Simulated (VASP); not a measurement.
VASP runs on P (black) share one base input (PBE GGA, plane waves, VASP's PBE PAW potentials (set 64)) and change the settings named in each case.

**KPOINTS**
```
Automatic mesh
0
Gamma
6 6 5
0 0 0
```

**POSCAR**
```
P
1.0
  1.6881000000  -5.3448000000   0.0000000000
  1.6881000000   5.3448000000   0.0000000000
  0.0000000000   0.0000000000   4.4676000000
P
4
Cartesian
  1.6881000000   4.2576676800   4.1075114400
  1.6881000000   1.0871323200   1.8737114400
  1.6881000000  -1.0871323200   2.5938885600
  1.6881000000  -4.2576676800   0.3600885600
```

**INCAR**
```
ALGO=Normal
EDIFF=1E-6
ENCUT=400
GGA=PE
ISIF=2
ISMEAR=0
LASPH=.True.
LCHARG=.False.
LREAL=.False.
LWAVE=.False.
NELM=100
PREC=Accurate
SIGMA=0.05
SYSTEM=P
```

POTCAR, in this order: P (PBE.64 set). Program: vasp_std.

| change | electronic steps |
|---|---|
| base run | 12 |
| NBANDS = 11 | 12 |
| NBANDS = 12 | 12 |
| NBANDS = 18 | 12 |
| NBANDS = 28 | 12 |

The compound is P in the black structure. The cell was not relaxed at this level, forces remain on its atoms.
